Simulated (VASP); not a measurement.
Method: HSE06 screened hybrid, VASP's PBE PAW potentials (set 64) (plane waves; VASP).

VASP ran on this input.

File POSCAR:
```
CuSi63
1
   10.9370747000     0.0000000000     0.0000000000
    0.0000000000    10.9370747000     0.0000000000
    0.0000000000     0.0000000000    10.9370747000
Si Cu
63 1
Direct
  0.4994855526   0.9997737832   0.0005161705
  0.6241297142   0.1247199109   0.1266687710
  0.7498446923   0.2490014066   0.0002998210
  0.8762606562   0.3739996309   0.1243503684
  0.7481735756   0.9988445170   0.2520893868
  0.8738570481   0.1247267837   0.3758776369
  0.9996674094   0.9997398233   0.0003194037
  0.1257968794   0.1242798633   0.1256560983
  0.2503890336   0.2490342738   0.9997270791
  0.3742733608   0.3751101840   0.1256191402
  0.4997632791   0.4999259322   0.0002046230
  0.6255397996   0.6249372749   0.1251161542
  0.7496781093   0.7509289761   0.9995404568
  0.8738044170   0.8755765119   0.1261270096
  0.2517430649   0.0018955394   0.2522966485
  0.3768137661   0.1294122525   0.3766151665
  0.5038167388   0.2551456444   0.2521645730
  0.6245131006   0.3864518796   0.3762197365
  0.7522045592   0.4979168043   0.2479475256
  0.8750951445   0.6246862908   0.3745624934
  0.4998677657   0.0000416669   0.5002940097
  0.6237014065   0.1293392364   0.6234476946
  0.7484210238   0.2548403145   0.4963987435
  0.8748281339   0.3750913551   0.6257661081
  0.7477335325   0.0015582676   0.7482348300
  0.8742993537   0.1239745849   0.8741342134
  0.9993358734   0.4995881013   0.0004493030
  0.1232242416   0.6257688607   0.1233340332
  0.2502744863   0.7511217483   0.0001756966
  0.3754940055   0.8753508761   0.1272754338
  0.0004192278   0.2492200560   0.2507110120
  0.1259981384   0.3756737333   0.3746928027
  0.2477981793   0.5029473073   0.2475405248
  0.3760691918   0.6143663845   0.3754372205
  0.4969081428   0.7456233063   0.2518658674
  0.6236986977   0.8712247854   0.3765006875
  0.9993703083   0.9996929192   0.5006038035
  0.1264791293   0.1245286659   0.6240993243
  0.2520887492   0.2545820283   0.5038017402
  0.3751815051   0.3856001673   0.6255086874
  0.6240086385   0.6135598284   0.6240672892
  0.7478890390   0.7448994541   0.5032110362
  0.8726858729   0.8747811764   0.6245262238
  0.2518101083   0.9988857227   0.7483009479
  0.3761238048   0.1246992812   0.8735225605
  0.4968131071   0.2547104549   0.7484425101
  0.6257234953   0.3753831464   0.8749287910
  0.7523718158   0.5025801013   0.7522040426
  0.8767223814   0.6257363136   0.8763293225
  0.0004055960   0.7512113610   0.2506154173
  0.1266213308   0.8756972540   0.3763868027
  0.0003282287   0.4999875230   0.5002770063
  0.1257108067   0.6251520433   0.6253827031
  0.2522698845   0.7455468313   0.4963438260
  0.3761718234   0.8710740512   0.6238951781
  0.0004732725   0.2491373163   0.7499083304
  0.1234862278   0.3745414290   0.8768612946
  0.2474661125   0.4979155108   0.7528613714
  0.3746389865   0.6250167570   0.8747610843
  0.5035439934   0.7453317864   0.7479259451
  0.6238872466   0.8754479300   0.8736011860
  0.0000691582   0.7511002600   0.7495479424
  0.1257110077   0.8761491927   0.8742625915
  0.4988670678   0.4992776270   0.5003525980
```

File KPOINTS:
```
Automatic mesh
0
Gamma
1 1 1
0 0 0
```

**INCAR**
```
! general
SYSTEM    =  CuSi63
PREC      =  Normal
ENCUT     =  400
LREAL     =  Auto
LASPH     =  .True.
ISYM      =  0
NELECT    =  265.0

! electronic loop
EDIFF     =  1E-5
NELM      =  50
NELMIN    =  4
ALGO      =  Normal
LMAXMIX   =  4

! smearing
ISMEAR    =  0
SIGMA     =  0.05

! functional
GGA       =  PE
LHFCALC   =  .True.
AEXX      =  0.25
HFSCREEN  =  0.2
PRECFOCK  =  Fast

! spin
ISPIN     =  2
MAGMOM    =  64*0.0156
NUPDOWN   =  1

! ions
ISIF      =  0

! output
LWAVE     =  .False.
LCHARG    =  .False.
LORBIT    =  10
```

POTCAR, in this order: Si Cu (PBE.64 set). Program: vasp_gam. Read from the step before: WAVECAR.

**Question.** What will the output report for the largest plane-wave count, FFT grid (NGX, NGY, NGZ)?

**Answer.** 
```json
{
  "largest_plane_wave_count": "11924",
  "FFT grid (NGX, NGY, NGZ)": "54 × 54 × 54"
}
```

The cell is a supercell with a defect, built from Si (diamond): Cu_Si, charge -2. The cell's shape comes from a PBE relaxation.
